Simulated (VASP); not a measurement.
**K3AuO (space group Pm-3m): computed properties**

Method: r2SCAN meta-GGA, VASP's PBE PAW potentials (set 64) (plane waves; VASP).

For K3AuO, the space group is Pm-3m (221) and the cell is a = b = c = 5.2244 Å, α = β = γ = 90.00°. The volume per atom is 28.52 Å^3/atom and the band gap (over mesh and band path) is 0.71 eV. The smallest direct gap (over mesh and band path) comes out as 0.77 eV and the band-edge character without spin-orbit coupling is indirect, Γ to X. The band gap with spin-orbit coupling comes out as 0.66 eV and the density is 3.85 g/cm³.

```cif
data_AuK3O
_chemical_formula_sum 'K3 Au1 O1'
_space_group_name_H-M_alt 'Pm-3m'
_space_group_IT_number 221
_space_group_name_Hall '-P 4 2 3'
_cell_length_a 5.22439
_cell_length_b 5.22439
_cell_length_c 5.22439
_cell_angle_alpha 90.000
_cell_angle_beta 90.000
_cell_angle_gamma 90.000
loop_
_atom_site_label
_atom_site_type_symbol
_atom_site_symmetry_multiplicity
_atom_site_Wyckoff_symbol
_atom_site_fract_x
_atom_site_fract_y
_atom_site_fract_z
_atom_site_occupancy
K1 K 3 c 0.00000 0.50000 0.50000 1
Au1 Au 1 a 0.00000 0.00000 0.00000 1
O1 O 1 b 0.50000 0.50000 0.50000 1
```

Unless said otherwise, spin-orbit coupling is left out, though it shifts the bands of the heavy elements here.

The structure comes from a computed database's K3AuO entry (Pm-3m); how it stands against other phases isn't given here. The cell was not relaxed at this level.
